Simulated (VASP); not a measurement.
Given:

```
MnAs
1.0
    1.79993    -3.11758     0.00000
    1.79993     3.11758     0.00000
    0.00000     0.00000     5.36368
Mn As
2 2
Cartesian
  0.00000   0.00000   2.68184
  0.00000   0.00000   0.00000
  1.79993   1.03919   1.34092
  1.79993  -1.03919   4.02276
```
Starting moments (μB, in the order of the record's atoms Mn Mn As As): 2.4 2.4 -0.1 -0.1.

Computed with AM05 GGA, VASP's PBE PAW potentials (set 64) (plane waves; VASP). Numerical set-up: 520 eV cut-off, 10×10×6 Γ-centred mesh, first-order Methfessel-Paxton smearing of 0.10 eV, potentials Mn_pv As.

Task: Estimate the cell moment, energy per atom (σ→0), pressure, band gap (on the k-mesh) with the smallest direct gap where there is one.

Result: 
| Item | Result |
|---|---|
| band gap (on the k-mesh) | none (metal, semimetal or under 0.01 eV) |
| cell moment | 5.02 μB |
| energy per atom (σ→0) | -7.365 eV/atom |
| pressure | -2.62 GPa |

Task: Give the moment on each site (PAW-sphere projection).

Result: 
| site | moment (μB) |
|---|---|
| Mn1 | 2.55 |
| Mn2 | 2.55 |
| As3 | -0.09 |
| As4 | -0.09 |

The compound is MnAs in the NiAs type structure. This cell is one point of a volume scan, at 1.03 of the reference volume.
